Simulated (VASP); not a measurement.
These are revPBE GGA, VASP's PBE PAW potentials (set 64) (plane waves; VASP) values and carry that method's errors.

VASP ran on this input.

File KPOINTS:
```
Automatic mesh
0
Gamma
14 14 14
0 0 0
```

### POSCAR
```
Pd
1
   -0.0000000000     1.9843684614     1.9843684614
    1.9843684614     0.0000000000     1.9843684614
    1.9843684614     1.9843684614     0.0000000000
Pd
1
Direct
  0.0000000000   0.0000000000   0.0000000000
```

**INCAR**
```
! general
SYSTEM   =  Pd
PREC     =  Accurate
ENCUT    =  520   ! plane-wave cut-off (eV)
LREAL    =  .FALSE.
LASPH    =  .TRUE.   ! aspherical one-centre terms

! electronic loop
EDIFF    =  1E-6   ! SCF stop (eV)
NELM     =  100   ! most electronic steps
ALGO     =  Normal
LMAXMIX  =  4

! smearing
ISMEAR   =  1   ! Methfessel-Paxton
SIGMA    =  0.1   ! width (eV)

! functional
GGA      =  RE

! ions
IBRION   =  2
NSW      =  60
ISIF     =  3
EDIFFG   =  -0.01   ! ionic stop

! output
LWAVE    =  .FALSE.
LCHARG   =  .FALSE.
```

POTCAR, in this order: Pd (PBE.64 set). Program: vasp_std.

Task: Predict the energy per atom (σ→0), band gap (on the k-mesh).

Result: 
The energy per atom (σ→0) is -4.734 eV/atom and the band gap (on the k-mesh) comes out as none (metal, semimetal or under 0.01 eV).

### OSZICAR
```
...
DAV:   5    -0.496663687411E+01   -0.20262E-04   -0.20261E-04  2161   0.123E-01    0.640E+00
DAV:   6    -0.474396247357E+01    0.22267E+00   -0.11064E+00  1915   0.990E+00    0.329E+00
DAV:   7    -0.473756239315E+01    0.64001E-02   -0.24353E-03  2019   0.573E-01    0.183E+00
DAV:   8    -0.473480103019E+01    0.27614E-02   -0.96588E-04  1986   0.263E-01    0.238E-02
DAV:   9    -0.473481015502E+01   -0.91248E-05   -0.81794E-06  2247   0.319E-02    0.106E-02
DAV:  10    -0.473481299687E+01   -0.28418E-05   -0.15074E-06  2066   0.152E-02    0.126E-03
DAV:  11    -0.473481292313E+01    0.73741E-07   -0.26238E-08   987   0.146E-03
   1 F= -.47348129E+01 E0= -.47342389E+01  d E =-.473481E+01
```

The compound is Pd in the fcc structure. It was relaxed first, which changed the volume by +6 %. The start is the result of an earlier pass.
